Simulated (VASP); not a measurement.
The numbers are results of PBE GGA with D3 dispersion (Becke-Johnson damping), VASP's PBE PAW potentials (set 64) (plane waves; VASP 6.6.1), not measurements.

A VASP calculation is set up with these files.

**POSCAR**
```
P
1
    1.6587510314    -5.0775474066     0.0000000000
    1.6587510314     5.0775474066    -0.0000000000
    0.0000000000     0.0000000000     4.1678268561
P
4
Direct
  0.1065397736   0.8934602264   0.9276508112
  0.3934602264   0.6065397736   0.4276508112
  0.6065397736   0.3934602264   0.5723491888
  0.8934602264   0.1065397736   0.0723491888
```

### INCAR
```
SYSTEM=P
PREC=Accurate; ENCUT=520; LREAL=.FALSE.
LASPH=.TRUE.
EDIFF=1E-6; NELM=100; ALGO=Normal
ISMEAR=1; SIGMA=0.1
GGA=PE; IVDW=12
IBRION=2; NSW=60; ISIF=3
EDIFFG=-0.02
LWAVE=.FALSE.; LCHARG=.FALSE.
```

### KPOINTS
```
Automatic mesh
0
Gamma
9 9 7
0 0 0
```

POTCAR, in this order: P (PBE.64 set). Program: vasp_std.

Output

**OUTCAR**
```
 ion  position               nearest neighbor table
   1  0.107  0.893  0.928-   3 2.22   3 2.22   4 2.25
   2  0.393  0.607  0.428-   4 2.22   4 2.22   3 2.25
   3  0.607  0.393  0.572-   1 2.22   1 2.22   2 2.25
   4  0.893  0.107  0.072-   2 2.22   2 2.22   1 2.25
  LATTYP: Found a base centered orthorhombic cell.
 ALAT       =     3.3175020628
 B/A-ratio  =     3.0610666161
 C/A-ratio  =     1.2563147746
 Subroutine PRICEL returns:
 Original cell was already a primitive cell.
 Subroutine GETGRP returns: Found  8 space group operations
The static configuration has the point symmetry C_2h.
 The point group associated with its full space group is D_2h.
The dynamic configuration has the point symmetry C_2h.
 Subroutine INISYM returns: Found  8 space group operations
 Subroutine IBZKPT returns following result:
 Found    100 irreducible k-points:

 Following reciprocal coordinates:
            Coordinates               Weight
  0.000000  0.000000  0.000000      1.000000
  0.111111 -0.000000  0.000000      4.000000
  0.222222 -0.000000  0.000000      4.000000
  0.333333 -0.000000  0.000000      4.000000
  0.444444 -0.000000  0.000000      4.000000
  0.111111  0.111111  0.000000      2.000000
  0.222222  0.111111  0.000000      4.000000
  0.333333  0.111111  0.000000      4.000000
  0.444444  0.111111  0.000000      4.000000
 -0.444444  0.111111  0.000000      4.000000
 -0.333333  0.111111  0.000000      4.000000
 -0.222222  0.111111  0.000000      4.000000
 -0.111111  0.111111  0.000000      2.000000
  0.222222  0.222222  0.000000      2.000000
  0.333333  0.222222  0.000000      4.000000
  0.444444  0.222222  0.000000      4.000000
 -0.444444  0.222222  0.000000      4.000000
 -0.333333  0.222222  0.000000      4.000000
 -0.222222  0.222222  0.000000      2.000000
...
```

**OSZICAR**
```
       N       E                     dE             d eps       ncg     rms          rms(c)
DAV:   1     0.628200905118E+02    0.62820E+02   -0.86451E+03  2800   0.123E+03
DAV:   2    -0.175441499023E+02   -0.80364E+02   -0.78200E+02  3712   0.176E+02
DAV:   3    -0.214574013068E+02   -0.39133E+01   -0.38794E+01  3784   0.415E+01
DAV:   4    -0.215070012731E+02   -0.49600E-01   -0.49559E-01  3538   0.548E+00
DAV:   5    -0.215079768287E+02   -0.97556E-03   -0.97532E-03  3838   0.690E-01    0.104E+01
DAV:   6    -0.214095905496E+02    0.98386E-01   -0.64183E-02  3526   0.160E+00    0.615E+00
DAV:   7    -0.213693655113E+02    0.40225E-01   -0.10409E-01  3652   0.209E+00    0.298E-01
DAV:   8    -0.213690567033E+02    0.30881E-03   -0.10488E-02  3358   0.726E-01    0.152E-01
DAV:   9    -0.213691061172E+02   -0.49414E-04   -0.51511E-04  3826   0.162E-01    0.729E-02
DAV:  10    -0.213691133436E+02   -0.72263E-05   -0.62200E-05  3406   0.503E-02    0.305E-02
DAV:  11    -0.213691206755E+02   -0.73319E-05   -0.11482E-05  3550   0.292E-02    0.917E-03
DAV:  12    -0.213691210529E+02   -0.37745E-06   -0.46021E-07  2078   0.529E-03
   1 F= -.22968866E+02 E0= -.22968693E+02  d E =-.229689E+02
```

OUTCAR:
```
------------------------ aborting loop because EDIFF is reached ----------------------------------------
 Edisp (eV)   -1.59974
  FORCE on cell =-STRESS in cart. coord.  units (eV):
  Direction    XX          YY          ZZ          XY          YZ          ZX
  --------------------------------------------------------------------------------------
  Total      -0.02796     0.04468    -0.00891     0.00000     0.00000     0.00000
  in kB      -0.63817     1.01976    -0.20335     0.00000     0.00000     0.00000
  external pressure =        0.06 kB  Pullay stress =        0.00 kB
  volume of cell :       70.21
      direct lattice vectors                 reciprocal lattice vectors
     1.658751031 -5.077547407  0.000000000     0.301431614 -0.098472739  0.000000000
     1.658751031  5.077547407  0.000000000     0.301431614  0.098472739  0.000000000
     0.000000000  0.000000000  4.167826856     0.000000000  0.000000000  0.239933192
 POSITION                                       TOTAL-FORCE (eV/Angst)
 -----------------------------------------------------------------------------------
      1.65875      3.99563      3.86629         0.000000      0.008769      0.000092
      1.65875      1.08192      1.78237         0.000000     -0.008769      0.000092
      1.65875     -1.08192      2.38545         0.000000      0.008769     -0.000092
      1.65875     -3.99563      0.30154         0.000000     -0.008769     -0.000092
 -----------------------------------------------------------------------------------
    total drift:                                0.000000      0.000000     -0.000000
  FREE ENERGIE OF THE ION-ELECTRON SYSTEM (eV)
  ---------------------------------------------------
  free  energy   TOTEN  =       -22.9688656617 eV

  energy  without entropy=      -22.9683475396  energy(sigma->0) =      -22.96869295

 reached required accuracy - stopping structural energy minimisation
```
(Selected blocks of OUTCAR.)

**OUTCAR**
```
 val. band max:        7.4649930326   @ k =   0.4444   0.2222   0.0000

 cond. band min:       7.4989287030   @ k =  -0.4444   0.1111   0.0000


 Fermi energy:         7.4863147750

 k-point     1 :       0.0000    0.0000    0.0000
  band No.  band energies     occupation
      1      -8.5779      2.00000
      2      -5.2074      2.00000
      3      -1.7072      2.00000
      4       0.1316      2.00000
      5       2.3461      2.00000
      6       3.2187      2.00000
      7       3.3757      2.00000
      8       4.5906      2.00000
      9       4.7868      2.00000
     10       6.0574      2.00000
     11       8.4792     -0.00000
     12       8.7077     -0.00000
     13       9.3526     -0.00000
     14      10.9139      0.00000

 k-point     2 :       0.1111   -0.0000    0.0000
  band No.  band energies     occupation
      1      -8.4208      2.00000
      2      -5.0847      2.00000
      3      -1.8460      2.00000
      4       0.2964      2.00000
      5       2.4800      2.00000
      6       2.4921      2.00000
      7       2.7711      2.00000
      8       4.6266      2.00000
      9       4.6513      2.00000
     10       6.2519      2.00000
     11       8.6471     -0.00000
     12       9.7056      0.00000
     13      10.1839      0.00000
     14      10.4183      0.00000

 k-point     3 :       0.2222   -0.0000    0.0000
  band No.  band energies     occupation
      1      -7.9534      2.00000
      2      -4.7138      2.00000
      3      -2.4345      2.00000
      4       0.7757      2.00000
      5       0.9443      2.00000
      6       2.0304      2.00000
      7       2.9056      2.00000
      8       4.5776      2.00000
      9       4.8051      2.00000
     10       6.3529      2.00000
     11       8.6560     -0.00000
     12       9.3267     -0.00000
     13      10.2165      0.00000
     14      10.7514      0.00000

 k-point     4 :       0.3333   -0.0000    0.0000
  band No.  band energies     occupation
...
```

The compound is P in the black structure. It was relaxed first, which changed the volume by -8 %. The start is the result of an earlier pass.
